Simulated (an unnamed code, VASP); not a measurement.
**HfMoC2: VASP beside the unnamed code**

File INCAR:

```
SYSTEM = HfMoC2
PREC = Accurate
ENCUT = 600
EDIFF = 1E-6
ISMEAR = 0
SIGMA = 0.1
LREAL = .False.
LASPH = .True.
NELM = 80
ALGO = Normal
ISIF = 3
LWAVE = .False.
LCHARG = .False.
GGA = PE
IBRION = 2
NSW = 90
EDIFFG = -0.04
```

Contents of KPOINTS:

```
regular mesh
0
Gamma
  6 6 4
  0 0 0
```

File POSCAR:

```
HfMoC2
1.0
    4.3618140200      0.0000000000      0.0000000000
   -2.1809070100      3.7774417500      0.0000000000
    0.0000000000      0.0000000000      4.6531255600
Hf Mo C
1 1 2
Direct
    0.0000000000      0.0000000000      0.0000000000
    0.0000000000      0.0000000000      0.5000000000
    0.3333333300      0.6666666700      0.6563594300
    0.6666666700      0.3333333300      0.3436405700
```

Input for the unnamed code:

```yaml
crystal:
  lattice:
    - [4.36181402, 0.0, 0.0]
    - [-2.18090701, 3.77744175, 0.0]
    - [0.0, 0.0, 4.65312556]
  atoms:
    - { symbol: Hf, position: [0.0, 0.0, 0.0] }
    - { symbol: Mo, position: [0.0, 0.0, 0.5] }
    - { symbol: C, position: [0.33333333, 0.66666667, 0.65635943] }
    - { symbol: C, position: [0.66666667, 0.33333333, 0.34364057] }
basis:
  ecutwfc: 420
kpoints:
  mp_grid: { grid: [6, 6, 4] }
hamiltonian:
  xc: pbe
scf:
  occupations: { method: gaussian, width: 0.1 }
  lower_state_search: "off"
output:
  forces: true
  stress: true
  eigenvalues: true
relax:
  adjacent_minimum: "off"
  f_tol: 0.04
  max_steps: 70
  cell: { stress_tol: 0.4 }
```

Alike in both runs: task relaxation of cell and atoms; functional PBE; k mesh 6 × 6 × 4; occupations gaussian, width 0.1 eV; no spin polarisation.

|  | VASP | unnamed code |
| --- | --- | --- |
| version | VASP 6.6.1 | unnamed code |
| potentials or method | VASP PAW PBE potentials, release 64 (Hf_pv, Mo_sv, C) | scalar-relativistic, plane waves, PAW |
| plane-wave cutoff (eV) | 600 | 420 |
| valence electrons in the cell | 32 | 48 |

|  | VASP | unnamed code | unnamed code less VASP |
| --- | --- | --- | --- |
| gap on the k mesh at the Fermi level, each at its own relaxed structure (eV) | none | none | - |
| relaxed volume (Å³/atom) | 11.94 | 11.96 | +0.022 |
| relaxed cell length with the largest relative difference (Å) | 5.531 | 5.540 | +0.0089 |
| energy change over the relaxation (meV/atom) | -2741 | -2738 | +3.0 |

A gap of «none» marks a metal or a gap that the smearing closes. The two sets of potentials don't hold the same shells in valence.

Caveats: the volume moved by over 15 % (VASP). The runs have no spin-orbit coupling, so splittings on Hf are missing.

How long it took:

|  | VASP | unnamed code |
| --- | --- | --- |
| wall time | not given | 41 s |
| run on | 1 core | 1 thread |
| processor | Intel Xeon Platinum 8259CL (Skylake/Cascade Lake) | AMD EPYC 7R43 (Zen 3) |
| launch command | `mpirun -np 1 vasp_std > vasp.out` | `dft run input.yaml --threads 1 --pin off --max-ram 2560MiB --backend cpu --events-out ev --progress --plain --runs-dir out` |

Each run was timed once on a host shared with other jobs, which can slow it. The unnamed code's time covers its whole relaxation, of 12 steps. The unnamed code was a development build.
